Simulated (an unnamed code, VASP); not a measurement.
# HfS2: VASP beside the unnamed code

Aim: how closely do two programs agree when they are given the same cell, functional and k mesh? The cell is taken from a series of runs on this material, whose earlier steps may have relaxed, scaled, displaced or heated it; both programs get it as it stands.

Program: the unnamed code. Level of theory: plane waves, with VASP 6.6.1 beside it; PBE. Results are calculated unless marked as measured.

## (1) The structure

The cell holds 3 atoms: 1 Hf and 2 S. Cell: a = 3.688 Å, b = 3.688 Å, c = 29.504 Å, α = 90.0°, β = 90.0°, γ = 120.0°. Vacuum lies along c.

Coordinates:

```xyz
3
Lattice="3.6884 0.0000 0.0000 -1.8442 3.1943 0.0000 0.0000 0.0000 29.5040" Properties=species:S:1:pos:R:3
Hf    0.0000    0.0000   10.0000
S     0.0000    2.1295   11.4296
S     1.8442    1.0648    8.5704
```

## (2) VASP: zone-centre phonons, PBE, pair 1

Second derivatives magnify differences that forces hide, and they need a tight electronic threshold.

Lines of VASP's logs that name or quote its potential files are left out.

INCAR

```
SYSTEM = HfS2
PREC = Accurate
ENCUT = 500
EDIFF = 1E-08
NELM = 120
ISMEAR = 0
SIGMA = 0.01
LREAL = .FALSE.
ALGO = Normal
GGA = PE
NBANDS = 17
LASPH = .TRUE.
LORBIT = 11
LWAVE = .FALSE.
LCHARG = .FALSE.
ISIF = 2
IBRION = 8
GGA_COMPAT = .FALSE.
EFERMI = MIDGAP
NELMDL = -8
KPAR = 2
```

POSCAR

```
HfS2
1.0
    3.6884475614      0.0000000000      0.0000000000
   -1.8442237807      3.1942892887      0.0000000000
    0.0000000000      0.0000000000     29.5040000000
Hf S
1 2
Direct
    0.0000000000      0.0000000000      0.3389370933
    0.3333333333      0.6666666667      0.3873926124
    0.6666666667      0.3333333333      0.2904815742
```

KPOINTS

```
Automatic mesh
0
Gamma
9 9 1
0 0 0
```

PAW data sets: Hf_pv and S (PBE family, release 64).

The run is started by

```sh
$ mpirun -np 2 vasp_std
```

Numbers of over 12 decimals in the logs are rounded to 6 here.

What it wrote:

```text
[banner, memory and clock lines left out]
running    2 mpi-ranks, on    1 nodes
 distrk:  each k-point on    1 cores,    2 groups
 distr:  one band on    1 cores,    1 groups

 POSCAR found type information on POSCAR HfS
 POSCAR found :  2 types and       3 ions
 LDA part: xc-table for (Slater+PW92), standard interpolation
 POSCAR, INCAR and KPOINTS ok, starting setup
 FFT: planning ... GRIDC
 FFT: planning ... GRID_SOFT
 FFT: planning ... GRID
 WAVECAR not read
 entering main loop
       N       E                     dE             d eps       ncg     rms          rms(c)
DAV:   1     0.110197809569E+03    0.11020E+03   -0.87164E+03   504   0.871E+02
DAV:   2    -0.906231167130E+01   -0.11926E+03   -0.11560E+03   550   0.164E+02
DAV:   3    -0.246279127716E+02   -0.15566E+02   -0.15516E+02   572   0.587E+01
DAV:   4    -0.248739712845E+02   -0.24606E+00   -0.24551E+00   589   0.933E+00
DAV:   5    -0.248807259747E+02   -0.67547E-02   -0.67482E-02   599   0.145E+00
DAV:   6    -0.248810037492E+02   -0.27777E-03   -0.27769E-03   576   0.297E-01
DAV:   7    -0.248810182118E+02   -0.14463E-04   -0.14460E-04   616   0.649E-02
DAV:   8    -0.248810189269E+02   -0.71510E-06   -0.71486E-06   600   0.141E-02    0.466E+01
DAV:   9    -0.230192136087E+02    0.18618E+01   -0.54121E+00   474   0.109E+01    0.355E+01
DAV:  10    -0.230789582051E+02   -0.59745E-01   -0.26128E+00   553   0.905E+00    0.863E+00
DAV:  11    -0.229137413316E+02    0.16522E+00   -0.74231E-01   483   0.465E+00    0.260E+00
DAV:  12    -0.229130489352E+02    0.69240E-03   -0.50817E-02   589   0.137E+00    0.895E-01
DAV:  13    -0.229127209539E+02    0.32798E-03   -0.53873E-03   532   0.373E-01    0.308E-01
DAV:  14    -0.229124871896E+02    0.23376E-03   -0.50487E-04   623   0.124E-01    0.156E-01
[...]
DAV:  23    -0.229129378588E+02   -0.60289E-05   -0.14920E-07   525   0.132E-03    0.148E-03
DAV:  24    -0.229129420153E+02   -0.41566E-05   -0.10512E-07   503   0.897E-04    0.517E-04
DAV:  25    -0.229129441126E+02   -0.20973E-05   -0.54529E-08   537   0.524E-04    0.475E-04
DAV:  26    -0.229129446893E+02   -0.57662E-06   -0.32442E-09   511   0.173E-04    0.210E-04
DAV:  27    -0.229129450014E+02   -0.31213E-06   -0.23577E-09   440   0.133E-04    0.100E-04
DAV:  28    -0.229129450778E+02   -0.76443E-07   -0.23974E-12   479   0.594E-05    0.551E-05
DAV:  29    -0.229129450997E+02   -0.21874E-07    0.19310E-10   410   0.363E-05    0.136E-05
DAV:  30    -0.229129451032E+02   -0.35029E-08    0.27336E-10   397   0.151E-05
   1 F= -.22912945E+02 E0= -.22912945E+02  d E =0.000000E+00
 Linear response reoptimize wavefunctions to high precision
DAV:   1    -0.229129451070E+02   -0.37462E-08    0.28529E-10   416   0.144E-05
DAV:   2    -0.229129451070E+02   -0.19099E-10    0.29383E-10   373   0.384E-06
 Linear response DOF=           4
 Linear response progress:
  Degree of freedom:   1/  4
       N       E                     dE             d eps       ncg     rms          rms(c)
RMM:   1    -0.222737752795E+00   -0.22274E+00    0.36641E+00   960   0.119E+01
RMM:   2    -0.225256030920E+00   -0.25183E-02   -0.37730E-02  1320   0.128E+00    0.503E-01
RMM:   3    -0.224682720566E+00    0.57331E-03   -0.16995E-03  1721   0.210E-01    0.213E-01
RMM:   4    -0.224242614775E+00    0.44011E-03   -0.17531E-04  1814   0.786E-02    0.136E-01
RMM:   5    -0.223798826960E+00    0.44379E-03   -0.51520E-05  1665   0.505E-02    0.946E-03
RMM:   6    -0.223778574844E+00    0.20252E-04   -0.45559E-06  1847   0.120E-02    0.678E-03
RMM:   7    -0.223785724331E+00   -0.71495E-05   -0.10647E-06  1835   0.563E-03    0.547E-03
RMM:   8    -0.223779296916E+00    0.64274E-05    0.82982E-07  1869   0.221E-03    0.231E-03
RMM:   9    -0.223778074718E+00    0.12222E-05    0.13738E-06  1917   0.961E-04    0.310E-04
RMM:  10    -0.223777986870E+00    0.87849E-07    0.58410E-07  2083   0.343E-04    0.626E-05
RMM:  11    -0.223778101534E+00   -0.11466E-06    0.37196E-07  1981   0.179E-04    0.615E-05
RMM:  12    -0.223778052859E+00    0.48675E-07    0.23242E-07  2013   0.114E-04    0.339E-05
RMM:  13    -0.223778014166E+00    0.38693E-07    0.13770E-07  2002   0.815E-05    0.579E-06
RMM:  14    -0.223777998911E+00    0.15255E-07    0.85076E-08  2034   0.645E-05    0.326E-06
RMM:  15    -0.223777985290E+00    0.13621E-07    0.43417E-08  1906   0.565E-05    0.467E-06
RMM:  16    -0.223777978982E+00    0.63072E-08    0.27883E-08  1691   0.517E-05    0.459E-06
 first order change of Fermi-energy   0.67427E-03
 force on displaced ion       1 direction 1 :  -3.196   0.000   0.000
 Linear response progress:
  Degree of freedom:   2/  4
       N       E                     dE             d eps       ncg     rms          rms(c)
RMM:   1    -0.279073443935E+00   -0.27907E+00    0.35538E+00   465   0.116E+01
RMM:   2    -0.282042029060E+00   -0.29686E-02   -0.37992E-02   646   0.129E+00    0.418E-01
RMM:   3    -0.280720925773E+00    0.13211E-02   -0.24520E-03   814   0.248E-01    0.213E-01
RMM:   4    -0.280195130526E+00    0.52580E-03   -0.27189E-04   841   0.877E-02    0.150E-01
RMM:   5    -0.279648554406E+00    0.54658E-03   -0.25619E-04   821   0.883E-02    0.224E-02
RMM:   6    -0.279661455215E+00   -0.12901E-04   -0.21399E-05   869   0.228E-02    0.166E-02
RMM:   7    -0.279712434411E+00   -0.50979E-04   -0.69785E-06   808   0.140E-02    0.890E-03
RMM:   8    -0.279706098574E+00    0.63358E-05   -0.93077E-07   808   0.539E-03    0.411E-03
RMM:   9    -0.279707370571E+00   -0.12720E-05   -0.24779E-07   826   0.288E-03    0.116E-03
RMM:  10    -0.279708952013E+00   -0.15814E-05    0.14020E-06   874   0.121E-03    0.663E-04
RMM:  11    -0.279708689347E+00    0.26267E-06   -0.17767E-07   835   0.970E-04    0.741E-04
RMM:  12    -0.279708308490E+00    0.38086E-06   -0.12576E-06   813   0.780E-04    0.194E-04
RMM:  13    -0.279708560310E+00   -0.25182E-06   -0.11007E-06   810   0.587E-04    0.202E-04
RMM:  14    -0.279708614363E+00   -0.54053E-07   -0.29381E-07   915   0.190E-04    0.156E-04
RMM:  15    -0.279708609828E+00    0.45353E-08   -0.18551E-07   843   0.229E-04    0.333E-05
RMM:  16    -0.279708597161E+00    0.12667E-07   -0.24462E-07   875   0.128E-04    0.339E-05
RMM:  17    -0.279708599753E+00   -0.25914E-08   -0.15578E-07   857   0.152E-04    0.156E-05
RMM:  18    -0.279708605403E+00   -0.56502E-08   -0.85548E-08   894   0.711E-05    0.136E-05
 first order change of Fermi-energy   0.87672E-03
 force on displaced ion       1 direction 3 :   0.000   0.000 -16.204
 Linear response progress:
  Degree of freedom:   3/  4
       N       E                     dE             d eps       ncg     rms          rms(c)
RMM:   1    -0.103281472183E+00   -0.10328E+00    0.23869E-02  3484   0.191E+00
RMM:   2    -0.103574859438E+00   -0.29339E-03   -0.30767E-03  2364   0.335E-01    0.454E-01
RMM:   3    -0.103950017341E+00   -0.37516E-03   -0.45842E-04  2438   0.108E-01    0.272E-01
RMM:   4    -0.104666861828E+00   -0.71684E-03   -0.39279E-04  2383   0.965E-02    0.261E-02
RMM:   5    -0.104485986482E+00    0.18088E-03   -0.29485E-05  2482   0.271E-02    0.159E-02
RMM:   6    -0.104465612681E+00    0.20374E-04   -0.31634E-06  2570   0.882E-03    0.752E-03
RMM:   7    -0.104509035343E+00   -0.43423E-04   -0.15077E-06  2369   0.543E-03    0.271E-03
RMM:   8    -0.104501168036E+00    0.78673E-05   -0.57232E-08  2527   0.134E-03    0.190E-03
RMM:   9    -0.104500072860E+00    0.10952E-05   -0.13891E-08  2618   0.395E-04    0.150E-03
RMM:  10    -0.104494397927E+00    0.56749E-05   -0.73376E-08  2274   0.987E-04    0.896E-04
RMM:  11    -0.104493827937E+00    0.56999E-06   -0.33960E-07  2566   0.267E-04    0.231E-04
RMM:  12    -0.104494038153E+00   -0.21022E-06   -0.11556E-07  2700   0.887E-05    0.144E-04
RMM:  13    -0.104494392256E+00   -0.35410E-06   -0.36863E-08  2396   0.769E-05    0.128E-05
RMM:  14    -0.104494470212E+00   -0.77955E-07    0.52025E-08  2614   0.512E-05    0.172E-05
RMM:  15    -0.104494442961E+00    0.27251E-07    0.68251E-09  2722   0.380E-05    0.214E-06
RMM:  16    -0.104494452050E+00   -0.90894E-08   -0.42533E-08  2377   0.340E-05    0.150E-06
 first order change of Fermi-energy   0.11079E+00
 force on displaced ion       2 direction 1 :  -4.425   0.001   0.002
 Linear response progress:
  Degree of freedom:   4/  4
       N       E                     dE             d eps       ncg     rms          rms(c)
RMM:   1    -0.143187812096E+00   -0.14319E+00    0.15475E-02  1000   0.187E+00
RMM:   2    -0.141535760098E+00    0.16521E-02   -0.31161E-03   684   0.334E-01    0.526E-01
RMM:   3    -0.141557287721E+00   -0.21528E-04   -0.51167E-04   707   0.102E-01    0.288E-01
RMM:   4    -0.141721559014E+00   -0.16427E-03   -0.16605E-04   734   0.527E-02    0.491E-02
RMM:   5    -0.141677677905E+00    0.43881E-04   -0.95469E-06   739   0.153E-02    0.156E-02
RMM:   6    -0.141617748652E+00    0.59929E-04   -0.39155E-06   669   0.775E-03    0.342E-03
RMM:   7    -0.141630096858E+00   -0.12348E-04   -0.29594E-07   699   0.252E-03    0.251E-03
RMM:   8    -0.141634978653E+00   -0.48818E-05   -0.21741E-07   728   0.177E-03    0.779E-04
RMM:   9    -0.141629608227E+00    0.53704E-05   -0.35994E-08   705   0.739E-04    0.772E-04
RMM:  10    -0.141627155376E+00    0.24529E-05   -0.91596E-08   758   0.810E-04    0.360E-04
RMM:  11    -0.141627797240E+00   -0.64186E-06   -0.23821E-10   732   0.173E-04    0.188E-04
RMM:  12    -0.141627003940E+00    0.79330E-06    0.39107E-09   785   0.426E-04    0.275E-04
RMM:  13    -0.141626578587E+00    0.42535E-06   -0.13895E-09   792   0.183E-04    0.171E-04
RMM:  14    -0.141626477905E+00    0.10068E-06   -0.17787E-07   794   0.109E-04    0.687E-05
RMM:  15    -0.141626342825E+00    0.13508E-06   -0.89693E-08   827   0.134E-04    0.637E-05
RMM:  16    -0.141626374640E+00   -0.31816E-07   -0.13340E-07   805   0.676E-05    0.196E-05
RMM:  17    -0.141626416265E+00   -0.41625E-07   -0.56778E-08   814   0.629E-05    0.137E-05
RMM:  18    -0.141626378593E+00    0.37673E-07   -0.44989E-08   788   0.472E-05    0.403E-06
RMM:  19    -0.141626359220E+00    0.19373E-07   -0.58962E-08   770   0.432E-05    0.496E-06
RMM:  20    -0.141626367783E+00   -0.85624E-08   -0.46831E-08   721   0.366E-05    0.256E-06
 first order change of Fermi-energy  -0.40672E+00
 force on displaced ion       2 direction 3 :  -0.000  -0.000  -9.664
 Linear response finished
```

Parts of OUTCAR (step 2):

```text
ion  position               nearest neighbor table
   1  0.000  0.000  0.339-   3 2.56   2 2.56   3 2.56   2 2.56   3 2.56   2 2.56
   2  0.333  0.667  0.387-   1 2.56   1 2.56   1 2.56
   3  0.667  0.333  0.290-   1 2.56   1 2.56   1 2.56

  LATTYP: Found a hexagonal cell.
 ALAT       =     3.6884475614
 C/A-ratio  =     7.9990292688

 Subroutine GETGRP returns: Found 12 space group operations
 (whereof  6 operations were pure point group operations)

The static configuration has the point symmetry C_3v.
 The point group associated with its full space group is D_3d.

 Found     12 irreducible k-points:

   k-points           NKPTS =     12   k-points in BZ     NKDIM =     12   number of bands    NBANDS=     17

   dimension x,y,z NGX =    28 NGY =   28 NGZ =  216
   dimension x,y,z NGXF=    56 NGYF=   56 NGZF=  432

   ENCUT  =  500.0 eV  36.75 Ry    6.06 a.u.   6.72  6.72 53.79*2*pi/ulx,y,z

   NELECT =      22.0000    total number of electrons

 k-points in reciprocal lattice and weights: Automatic mesh
   0.00000000  0.00000000  0.00000000       0.012
   0.11111111 -0.00000000  0.00000000       0.074
   0.22222222 -0.00000000  0.00000000       0.074
   0.33333333  0.00000000  0.00000000       0.074
   0.44444444 -0.00000000  0.00000000       0.074
   0.11111111  0.11111111  0.00000000       0.074
   0.22222222  0.11111111  0.00000000       0.148
   0.33333333  0.11111111  0.00000000       0.148
   0.44444444  0.11111111  0.00000000       0.074
   0.22222222  0.22222222  0.00000000       0.074
   0.33333333  0.22222222  0.00000000       0.148
   0.33333333  0.33333333  0.00000000       0.025

 average (electrostatic) potential at core
       1 -47.1504       2 -94.8770       3 -94.8770

  Total       -0.9397247     -0.9397247     -0.2114719     -0.0000000      0.0000000      0.0000000
  in kB       -4.3312424     -4.3312424     -0.9746854     -0.0000000      0.0000000      0.0000000
  external PRESSURE =      -3.2123900 kB  Pullay stress =       0.0000000 kB

  energy-cutoff  :      500.00
  volume of cell :      347.62
      direct lattice vectors                 reciprocal lattice vectors
     3.688447561  0.000000000  0.000000000     0.271116773  0.156529342  0.000000000
    -1.844223781  3.194289289  0.000000000     0.000000000  0.313058684  0.000000000
     0.000000000  0.000000000 29.504000000     0.000000000  0.000000000  0.033893709

 POSITION                                       TOTAL-FORCE (eV/Angst)
 -----------------------------------------------------------------------------------
      0.00000      0.00000     10.00000        -0.000000      0.000000      0.000000
     -0.00000      2.12953     11.42963         0.000000      0.000000     -0.066147
      1.84422      1.06476      8.57037         0.000000     -0.000000      0.066147
 -----------------------------------------------------------------------------------
    total drift:                                0.000000      0.000000      0.000002

 Eigenvectors and eigenvalues of the dynamical matrix
 ----------------------------------------------------

   1 f  =    9.248762 THz    58.111688 2PiTHz  308.505506 cm-1    38.249791 meV
             X         Y         Z           dx          dy          dz
      0.000000  0.000000 10.000000     0.000000    0.000000   -0.000000
     -0.000000  2.129526 11.429632     0.000000   -0.000000   -0.707107
      1.844224  1.064763  8.570368    -0.000000   -0.000000    0.707107

   2 f  =    9.163414 THz    57.575430 2PiTHz  305.658600 cm-1    37.896819 meV
             X         Y         Z           dx          dy          dz
      0.000000  0.000000 10.000000     0.000000    0.000000    0.514033
     -0.000000  2.129526 11.429632     0.000000   -0.000000   -0.606535
      1.844224  1.064763  8.570368    -0.000000   -0.000000   -0.606535

   3 f  =    7.441878 THz    46.758699 2PiTHz  248.234334 cm-1    30.777121 meV
             X         Y         Z           dx          dy          dz
      0.000000  0.000000 10.000000    -0.000000    0.000000   -0.000000
     -0.000000  2.129526 11.429632    -0.000253   -0.707107   -0.000000
      1.844224  1.064763  8.570368     0.000253    0.707107   -0.000000

   4 f  =    7.441878 THz    46.758699 2PiTHz  248.234334 cm-1    30.777121 meV
             X         Y         Z           dx          dy          dz
      0.000000  0.000000 10.000000    -0.000000   -0.000000    0.000000
     -0.000000  2.129526 11.429632    -0.707107    0.000253   -0.000000
      1.844224  1.064763  8.570368     0.707107   -0.000253    0.000000

   5 f  =    4.056042 THz    25.484862 2PiTHz  135.294992 cm-1    16.774434 meV
             X         Y         Z           dx          dy          dz
      0.000000  0.000000 10.000000    -0.000300   -0.515735    0.000000
     -0.000000  2.129526 11.429632     0.000353    0.605812   -0.000000
      1.844224  1.064763  8.570368     0.000353    0.605812   -0.000000

   6 f  =    4.056042 THz    25.484862 2PiTHz  135.294992 cm-1    16.774434 meV
             X         Y         Z           dx          dy          dz
      0.000000  0.000000 10.000000    -0.515735    0.000300    0.000000
     -0.000000  2.129526 11.429632     0.605812   -0.000353   -0.000000
      1.844224  1.064763  8.570368     0.605812   -0.000353    0.000000

   7 f/i=    0.001024 THz     0.006437 2PiTHz    0.034172 cm-1     0.004237 meV
             X         Y         Z           dx          dy          dz
      0.000000  0.000000 10.000000     0.000000   -0.000000   -0.857770
     -0.000000  2.129526 11.429632     0.000000   -0.000000   -0.363476
      1.844224  1.064763  8.570368     0.000000   -0.000000   -0.363476

   8 f/i=    0.007601 THz     0.047756 2PiTHz    0.253527 cm-1     0.031433 meV
             X         Y         Z           dx          dy          dz
      0.000000  0.000000 10.000000    -0.520962   -0.680158   -0.000000
     -0.000000  2.129526 11.429632    -0.221751   -0.289514   -0.000000
      1.844224  1.064763  8.570368    -0.221751   -0.289514   -0.000000

   9 f/i=    0.007601 THz     0.047756 2PiTHz    0.253527 cm-1     0.031433 meV
             X         Y         Z           dx          dy          dz
      0.000000  0.000000 10.000000    -0.680158    0.520962   -0.000000
     -0.000000  2.129526 11.429632    -0.289514    0.221751   -0.000000
      1.844224  1.064763  8.570368    -0.289514    0.221751   -0.000000

 ELASTIC MODULI CONTR FROM IONIC RELAXATION (kBar)
 Direction    XX          YY          ZZ          XY          YZ          ZX
 --------------------------------------------------------------------------------
 XX         -85.8919    -62.7951   -125.8527     -0.0000     41.0463      0.0000
 YY         -62.7951    -85.8919   -125.8527     -0.0000    -41.0463      0.0000
 ZZ        -125.8527   -125.8527   -213.0502     -0.0000      0.0000      0.0000
 XY          -0.0000     -0.0000     -0.0000    -11.5484      0.0000     37.4322
 YZ          41.0463    -41.0463      0.0000      0.0000   -145.8910     -0.0000
 ZX           0.0000      0.0000      0.0000     37.4322     -0.0000   -121.3303
 --------------------------------------------------------------------------------
```

(Part 1 of 3 ends here.)

[Lines on the potential files, build, host, timing and source positions are cut from VASP's logs without a mark.]

[Logs are printed without paths, hosts, clocks, repeated set-up lines and the standing remarks that a program may print on its own settings, such as how far it seeks lower states.]

[Hosts, paths, dates, database ids (printed as entryN), source tags and the programs' standing remarks are cut or masked in the printed files.]

[VASP runs that did not converge can be left out without a line of their own.]
